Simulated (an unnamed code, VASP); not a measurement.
## Cross-check of InH between VASP and the unnamed code

Wanted: the spread between two codes on one cell, functional and k mesh. The cell is generated by rule, not measured, and may not be a known phase. The cell is taken from a series of runs on this material, whose earlier steps may have relaxed, scaled, displaced or heated it; both programs get it as it stands.

Program: the unnamed code. Level of theory: plane waves, with VASP 6.6.1 beside it; PBE. Results are calculated unless marked as measured.

The structure was built from a prototype and need not be the compound's stable phase.

### Step 1. The structure

Symmetry: Fm-3m, No. 225, cubic system. The conventional cell has a = 5.027 Å, b = 5.027 Å, c = 5.027 Å, α = 90.00°, β = 90.00°, γ = 90.00°. Nearest to In lie 6 H at 2.51 Å. Nearest to H lie 6 In at 2.51 Å. Farther neighbours are not listed.

As a file:

```
In H
1.0
     0.00000    2.51356    2.51356
     2.51356    0.00000    2.51356
     2.51356    2.51356    0.00000
In H
1 1
Direct
  0.00000 0.00000 0.00000
  0.50000 0.50000 0.50000
```

### Step 2. VASP: zone-centre phonons, PBE

Second derivatives magnify differences that forces hide, and they need a tight electronic threshold.

Lines of VASP's logs that name or quote its potential files are left out.

The input, INCAR:

```
SYSTEM = InH
PREC = Accurate
ENCUT = 500
EDIFF = 1E-08
NELM = 120
ISMEAR = 1
SIGMA = 0.2
LREAL = .FALSE.
ALGO = Normal
GGA = PE
NBANDS = 13
LORBIT = 11
LWAVE = .FALSE.
LCHARG = .FALSE.
ISIF = 2
IBRION = 8
LASPH = .TRUE.
GGA_COMPAT = .FALSE.
```

The input, POSCAR:

```
InH
1.0
    0.0000000000      2.5135637442      2.5135637442
    2.5135637442      0.0000000000      2.5135637442
    2.5135637442      2.5135637442      0.0000000000
In H
1 1
Direct
    0.0000000000      0.0000000000      0.0000000000
    0.5000000000      0.5000000000      0.5000000000
```

The input, KPOINTS:

```
Automatic mesh
0
Gamma
16 16 16
0 0 0
```

The projector-augmented-wave data sets are In_d and H (PBE family, release 64).

Started as:

```bash
$ export OMP_NUM_THREADS=4
$ mpirun -np 1 vasp_std
```

Numbers of over 12 decimals in the logs are rounded to 6 here.

Output:

```text
[banner, memory and clock lines left out]
running    1 mpi-ranks, on    1 nodes
 distrk:  each k-point on    1 cores,    1 groups
 distr:  one band on    1 cores,    1 groups
 Offloading initialized ...    1 GPUs detected
 POSCAR found type information on POSCAR InH
 POSCAR found :  2 types and       2 ions
 LDA part: xc-table for (Slater+PW92), standard interpolation
 POSCAR, INCAR and KPOINTS ok, starting setup
 FFT: planning ... GRIDC
 FFT: planning ... GRID_SOFT
 FFT: planning ... GRID
 WAVECAR not read
 entering main loop
       N       E                     dE             d eps       ncg     rms          rms(c)
DAV:   1     0.803801958188E+02    0.80380E+02   -0.66757E+03  3842   0.130E+03
DAV:   2    -0.882150932758E+00   -0.81262E+02   -0.78050E+02  4005   0.288E+02
DAV:   3    -0.510525744235E+01   -0.42231E+01   -0.42017E+01  4640   0.654E+01
DAV:   4    -0.520134505664E+01   -0.96088E-01   -0.96060E-01  4716   0.991E+00
DAV:   5    -0.520574497694E+01   -0.43999E-02   -0.43998E-02  5322   0.189E+00    0.288E+00
DAV:   6    -0.499423771348E+01    0.21151E+00   -0.25237E-01  5270   0.560E+00    0.127E+00
DAV:   7    -0.496623238905E+01    0.28005E-01   -0.91305E-02  5330   0.205E+00    0.476E-01
DAV:   8    -0.496686324106E+01   -0.63085E-03   -0.83760E-03  4670   0.106E+00    0.104E-01
DAV:   9    -0.496691347769E+01   -0.50237E-04   -0.11565E-04  5754   0.121E-01    0.608E-02
DAV:  10    -0.496693543872E+01   -0.21961E-04   -0.56638E-05  5056   0.113E-01    0.280E-02
DAV:  11    -0.496693698874E+01   -0.15500E-05   -0.28658E-06  4908   0.186E-02    0.107E-02
DAV:  12    -0.496693662801E+01    0.36073E-06   -0.51637E-07  5556   0.482E-03    0.845E-04
DAV:  13    -0.496693660501E+01    0.22993E-07   -0.58595E-08  4185   0.150E-03    0.656E-04
DAV:  14    -0.496693658474E+01    0.20273E-07   -0.23160E-09  2360   0.462E-04    0.150E-04
DAV:  15    -0.496693657704E+01    0.77049E-08   -0.44840E-10  2145   0.173E-04
   1 F= -.49669366E+01 E0= -.49670694E+01  d E =0.398520E-03
 Linear response reoptimize wavefunctions to high precision
DAV:   1    -0.496693657836E+01   -0.13226E-08   -0.43318E-11  2655   0.690E-05
DAV:   2    -0.496693657836E+01   -0.12506E-11   -0.12326E-11  2165   0.350E-05
 Linear response DOF=            2
 Linear response progress:
  Degree of freedom:   1/  2
       N       E                     dE             d eps       ncg     rms          rms(c)
RMM:   1    -0.228450879012E+00   -0.22845E+00   -0.15987E-01 11696   0.457E+00
RMM:   2    -0.231041821177E+00   -0.25909E-02   -0.10799E-02 15545   0.990E-01    0.574E-02
RMM:   3    -0.230862208363E+00    0.17961E-03   -0.12759E-03 16467   0.285E-01    0.197E-02
RMM:   4    -0.230603433127E+00    0.25878E-03   -0.80930E-05 17151   0.860E-02    0.153E-02
RMM:   5    -0.230487151078E+00    0.11628E-03   -0.11279E-05 16642   0.284E-02    0.554E-03
RMM:   6    -0.230437535835E+00    0.49615E-04   -0.15608E-06 16886   0.104E-02    0.862E-04
RMM:   7    -0.230447098891E+00   -0.95631E-05   -0.28899E-07 17270   0.386E-03    0.399E-04
RMM:   8    -0.230445038716E+00    0.20602E-05   -0.68962E-08 18072   0.153E-03    0.411E-04
RMM:   9    -0.230444681101E+00    0.35762E-06   -0.97321E-08 18409   0.587E-04    0.694E-04
RMM:  10    -0.230445252416E+00   -0.57132E-06    0.17758E-09 17087   0.342E-04    0.147E-04
RMM:  11    -0.230444959871E+00    0.29255E-06    0.75986E-09 19016   0.155E-04    0.169E-04
RMM:  12    -0.230444752714E+00    0.20716E-06    0.21306E-08 18672   0.793E-05    0.114E-04
RMM:  13    -0.230444539177E+00    0.21354E-06    0.10734E-09 17648   0.464E-05    0.255E-05
RMM:  14    -0.230444609002E+00   -0.69825E-07    0.10480E-08 18592   0.299E-05    0.160E-05
RMM:  15    -0.230444626268E+00   -0.17266E-07    0.93805E-10 18383   0.202E-05    0.271E-06
RMM:  16    -0.230444635957E+00   -0.96888E-08    0.59932E-10 16596   0.153E-05    0.119E-06
 first order change of Fermi-energy  -0.11070E-03
 force on displaced ion       1 direction 1 :   0.347   0.000   0.000
 Linear response progress:
  Degree of freedom:   2/  2
       N       E                     dE             d eps       ncg     rms          rms(c)
RMM:   1    -0.148342134501E-01   -0.14834E-01    0.23935E-03 16740   0.536E-01
RMM:   2    -0.145729071698E-01    0.26131E-03   -0.63980E-04 14757   0.158E-01    0.544E-02
RMM:   3    -0.148539506443E-01   -0.28104E-03   -0.62118E-05 16879   0.568E-02    0.302E-02
RMM:   4    -0.153504093915E-01   -0.49646E-03   -0.27954E-05 16429   0.292E-02    0.357E-03
RMM:   5    -0.153713070839E-01   -0.20898E-04   -0.27923E-06 17756   0.114E-02    0.352E-03
RMM:   6    -0.153707005525E-01    0.60653E-06   -0.54215E-07 17813   0.389E-03    0.391E-03
RMM:   7    -0.153708327481E-01   -0.13220E-06   -0.92594E-08 17990   0.141E-03    0.280E-03
RMM:   8    -0.153684631423E-01    0.23696E-05   -0.21473E-08 16774   0.757E-04    0.246E-03
RMM:   9    -0.153685967917E-01   -0.13365E-06   -0.30415E-08 18022   0.258E-04    0.893E-04
RMM:  10    -0.153686979977E-01   -0.10121E-06    0.43399E-08 18281   0.888E-05    0.181E-04
RMM:  11    -0.153687489427E-01   -0.50945E-07   -0.34225E-09 17099   0.391E-05    0.624E-05
RMM:  12    -0.153687029706E-01    0.45972E-07   -0.34908E-09 17017   0.225E-05    0.102E-04
RMM:  13    -0.153686817320E-01    0.21239E-07    0.41465E-10 17478   0.968E-06    0.112E-05
RMM:  14    -0.153686794618E-01    0.22701E-08   -0.13142E-10 15142   0.400E-06    0.402E-06
 first order change of Fermi-energy  -0.18562E-03
 force on displaced ion       2 direction 1 :   0.318   0.000   0.000
 Linear response finished
```

From OUTCAR (step 2):

```text
ion  position               nearest neighbor table
   1  0.000  0.000  0.000-
   2  0.500  0.500  0.500-

  LATTYP: Found a face centered cubic cell.
 ALAT       =     5.0271274884

 Subroutine GETGRP returns: Found 48 space group operations
 (whereof 48 operations were pure point group operations)

The static configuration has the point symmetry O_h .

 Found    145 irreducible k-points:

   k-points           NKPTS =    145   k-points in BZ     NKDIM =    145   number of bands    NBANDS=     13

   dimension x,y,z NGX =    28 NGY =   28 NGZ =   28
   dimension x,y,z NGXF=    56 NGYF=   56 NGZF=   56

   ENCUT  =  500.0 eV  36.75 Ry    6.06 a.u.   6.48  6.48  6.48*2*pi/ulx,y,z

   NELECT =      14.0000    total number of electrons

 k-points in reciprocal lattice and weights: Automatic mesh
   0.00000000  0.00000000  0.00000000       0.000
   0.06250000  0.00000000  0.00000000       0.002
   0.12500000  0.00000000  0.00000000       0.002
   0.18750000  0.00000000  0.00000000       0.002
   0.25000000  0.00000000  0.00000000       0.002
   0.31250000  0.00000000  0.00000000       0.002
   0.37500000  0.00000000  0.00000000       0.002
   0.43750000  0.00000000  0.00000000       0.002
   0.50000000  0.00000000  0.00000000       0.001
[...]
-0.31250000  0.50000000  0.18750000       0.003
  -0.25000000  0.50000000  0.25000000       0.001

 average (electrostatic) potential at core
       1 -95.1474       2 -30.6938

  Total       -0.0145707     -0.0145707     -0.0145707      0.0000000     -0.0000000      0.0000000
  in kB       -0.7350076     -0.7350076     -0.7350076      0.0000000     -0.0000000      0.0000000
  external PRESSURE =      -0.7350076 kB  Pullay stress =       0.0000000 kB

  energy-cutoff  :      500.00
  volume of cell :       31.76
      direct lattice vectors                 reciprocal lattice vectors
     0.000000000  2.513563744  2.513563744    -0.198920756  0.198920756  0.198920756
     2.513563744  0.000000000  2.513563744     0.198920756 -0.198920756  0.198920756
     2.513563744  2.513563744  0.000000000     0.198920756  0.198920756 -0.198920756

 POSITION                                       TOTAL-FORCE (eV/Angst)
 -----------------------------------------------------------------------------------
      0.00000      0.00000      0.00000         0.000000     -0.000000     -0.000000
      2.51356      2.51356      2.51356         0.000000      0.000000      0.000000
 -----------------------------------------------------------------------------------
    total drift:                               -0.000000     -0.000000      0.000000

 Eigenvectors and eigenvalues of the dynamical matrix
 ----------------------------------------------------

   1 f  =    0.037280 THz     0.234237 2PiTHz    1.243525 cm-1     0.154177 meV
             X         Y         Z           dx          dy          dz
      0.000000  0.000000  0.000000    -0.000000   -0.995273   -0.000000
      2.513564  2.513564  2.513564    -0.000000   -0.097112   -0.000000

   2 f  =    0.037280 THz     0.234237 2PiTHz    1.243525 cm-1     0.154177 meV
             X         Y         Z           dx          dy          dz
      0.000000  0.000000  0.000000    -0.995273    0.000000   -0.000000
      2.513564  2.513564  2.513564    -0.097112   -0.000000   -0.000000

   3 f  =    0.037280 THz     0.234237 2PiTHz    1.243525 cm-1     0.154177 meV
             X         Y         Z           dx          dy          dz
      0.000000  0.000000  0.000000     0.000000    0.000000   -0.995273
      2.513564  2.513564  2.513564     0.000000   -0.000000   -0.097112

   4 f/i=    8.852059 THz    55.619128 2PiTHz  295.272909 cm-1    36.609158 meV
             X         Y         Z           dx          dy          dz
      0.000000  0.000000  0.000000     0.000000    0.097112    0.000000
      2.513564  2.513564  2.513564     0.000000   -0.995273    0.000000

   5 f/i=    8.852059 THz    55.619128 2PiTHz  295.272909 cm-1    36.609158 meV
             X         Y         Z           dx          dy          dz
      0.000000  0.000000  0.000000     0.000000    0.000000   -0.097112
      2.513564  2.513564  2.513564     0.000000    0.000000    0.995273

   6 f/i=    8.852059 THz    55.619128 2PiTHz  295.272909 cm-1    36.609158 meV
             X         Y         Z           dx          dy          dz
      0.000000  0.000000  0.000000    -0.097112    0.000000    0.000000
      2.513564  2.513564  2.513564     0.995273    0.000000    0.000000

 ELASTIC MODULI CONTR FROM IONIC RELAXATION (kBar)
 Direction    XX          YY          ZZ          XY          YZ          ZX
 --------------------------------------------------------------------------------
 XX           0.0000      0.0000      0.0000      0.0000      0.0000      0.0000
 YY           0.0000      0.0000      0.0000      0.0000      0.0000      0.0000
 ZZ           0.0000      0.0000      0.0000      0.0000      0.0000      0.0000
 XY           0.0000      0.0000      0.0000      0.0000      0.0000      0.0000
 YZ           0.0000      0.0000      0.0000      0.0000      0.0000      0.0000
 ZX           0.0000      0.0000      0.0000      0.0000      0.0000      0.0000
 --------------------------------------------------------------------------------
```

(Continued in part 2 of 2.)

[Lines on the potential files, build, host, timing and source positions are cut from VASP's logs without a mark.]

[Logs are printed without paths, hosts, clocks, repeated set-up lines and the standing remarks that a program may print on its own settings, such as how far it seeks lower states.]

[Hosts, paths, dates, database ids (printed as entryN), source tags and the programs' standing remarks are cut or masked in the printed files.]

[VASP runs that did not converge can be left out without a line of their own.]
